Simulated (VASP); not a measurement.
All values below come from RPBE GGA, VASP's PBE PAW potentials (set 64) (plane waves; VASP).

Input for VASP

KPOINTS:
```
kpoints
0
Gamma
 9 9 9
```

**INCAR**
```
# general
SYSTEM  =  SiC
PREC    =  Accurate
ENCUT   =  520
LREAL   =  F
LASPH   =  T

# electronic loop
EDIFF   =  1E-6
NELM    =  100
ALGO    =  Normal

# smearing
ISMEAR  =  0
SIGMA   =  0.05

# functional
GGA     =  RP

# ions
ISIF    =  2

# output
LWAVE   =  F
LCHARG  =  F
```

**POSCAR**
```
SiC
3.0829860
  0.0000000000   0.7071066816   0.7071066816
  0.7071066816   0.0000000000   0.7071066816
  0.7071066816   0.7071066816   0.0000000000
Si C
1 1
Direct
  0.0000000000   0.0000000000   0.0000000000
  0.2500000000   0.2500000000   0.2500000000
```

POTCAR, in this order: Si C (PBE.64 set). Program: vasp_std.

The run wrote:

**OSZICAR**
```
       N       E                     dE             d eps       ncg     rms          rms(c)
DAV:   1     0.468435345941E+01    0.46844E+01   -0.40191E+03   584   0.825E+02
DAV:   2    -0.157539311691E+02   -0.20438E+02   -0.18481E+02   800   0.105E+02
DAV:   3    -0.160908783327E+02   -0.33695E+00   -0.33695E+00   672   0.167E+01
DAV:   4    -0.160919577653E+02   -0.10794E-02   -0.10794E-02   824   0.995E-01
DAV:   5    -0.160919598803E+02   -0.21150E-05   -0.21150E-05   704   0.257E-02    0.931E+00
DAV:   6    -0.143659435823E+02    0.17260E+01   -0.71157E+00   616   0.152E+01    0.434E+00
DAV:   7    -0.143161622081E+02    0.49781E-01   -0.36986E-01   864   0.425E+00    0.192E+00
DAV:   8    -0.143137478766E+02    0.24143E-02   -0.17334E-02   560   0.129E+00    0.184E-01
DAV:   9    -0.143143912055E+02   -0.64333E-03   -0.97485E-04   888   0.291E-01    0.131E-01
DAV:  10    -0.143145867340E+02   -0.19553E-03   -0.32711E-04   728   0.155E-01    0.190E-02
DAV:  11    -0.143145895617E+02   -0.28277E-05   -0.59117E-05   736   0.484E-02    0.486E-03
DAV:  12    -0.143145902874E+02   -0.72566E-06   -0.20392E-06   560   0.129E-02
   1 F= -.14314590E+02 E0= -.14314590E+02  d E =-.306518E-19
```

**OUTCAR**
```
------------------------ aborting loop because EDIFF is reached ----------------------------------------
  FORCE on cell =-STRESS in cart. coord.  units (eV):
  Direction    XX          YY          ZZ          XY          YZ          ZX
  --------------------------------------------------------------------------------------
  Total        0.7384368      0.7384368      0.7384368     -0.0000000     -0.0000000      0.0000000
  in kB       57.0984679     57.0984679     57.0984679     -0.0000000     -0.0000000      0.0000000
  external PRESSURE =      57.0984679 kB  Pullay stress =       0.0000000 kB
  volume of cell :       20.72
      direct lattice vectors                 reciprocal lattice vectors
     0.000000000  2.180000000  2.180000000    -0.229357798  0.229357798  0.229357798
     2.180000000  0.000000000  2.180000000     0.229357798 -0.229357798  0.229357798
     2.180000000  2.180000000  0.000000000     0.229357798  0.229357798 -0.229357798
  FREE ENERGIE OF THE ION-ELECTRON SYSTEM (eV)
  ---------------------------------------------------
  free  energy   TOTEN  =       -14.3145902874 eV

  energy  without entropy=      -14.3145902874  energy(sigma->0) =      -14.31459029
```
(Selected blocks of OUTCAR.)

### OUTCAR
```
 val. band max:        8.1787164852   @ k =   0.0000   0.0000   0.0000

 cond. band min:       9.6911254370   @ k =   0.4444   0.4444   0.0000


 Fermi energy:         8.4781758103

 k-point     1 :       0.0000    0.0000    0.0000
  band No.  band energies     occupation
      1      -7.2311      2.00000
      2       8.1787      2.00000
      3       8.1787      2.00000
      4       8.1787      2.00000
      5      14.4108      0.00000
      6      15.5253      0.00000
      7      15.5253      0.00000
      8      15.5253      0.00000

 k-point     2 :       0.1111    0.0000    0.0000
  band No.  band energies     occupation
      1      -6.9908      2.00000
      2       6.9650      2.00000
      3       8.0177      2.00000
      4       8.0177      2.00000
      5      14.6855      0.00000
      6      15.8154      0.00000
      7      15.8154      0.00000
      8      15.9003      0.00000

 k-point     3 :       0.2222    0.0000    0.0000
  band No.  band energies     occupation
      1      -6.2838      2.00000
      2       4.5366      2.00000
      3       7.6679      2.00000
      4       7.6679      2.00000
      5      14.3148      0.00000
      6      16.1397      0.00000
      7      16.1397      0.00000
      8      17.2752      0.00000

 k-point     4 :       0.3333    0.0000    0.0000
  band No.  band energies     occupation
      1      -5.1737      2.00000
      2       2.0132      2.00000
      3       7.3414      2.00000
      4       7.3414      2.00000
      5      13.8945      0.00000
      6      15.8430      0.00000
      7      15.8430      0.00000
      8      18.1481      0.00000

 k-point     5 :       0.4444    0.0000    0.0000
  band No.  band energies     occupation
      1      -3.9545      2.00000
      2       0.0326      2.00000
      3       7.1578      2.00000
      4       7.1578      2.00000
      5      13.6697      0.00000
      6      15.4753      0.00000
      7      15.4753      0.00000
...
```

The compound is SiC in the zinc blende structure. The cell was not relaxed at this level. The band edges are read from the k-mesh alone: zinc blende SiC has its conduction band minimum at X, which this odd Γ-centred mesh misses, so the printed minimum lies too high and the gap taken from it is too wide. The run is one of a series of settings (GGA = RP against the base run), some of them coarse on purpose.
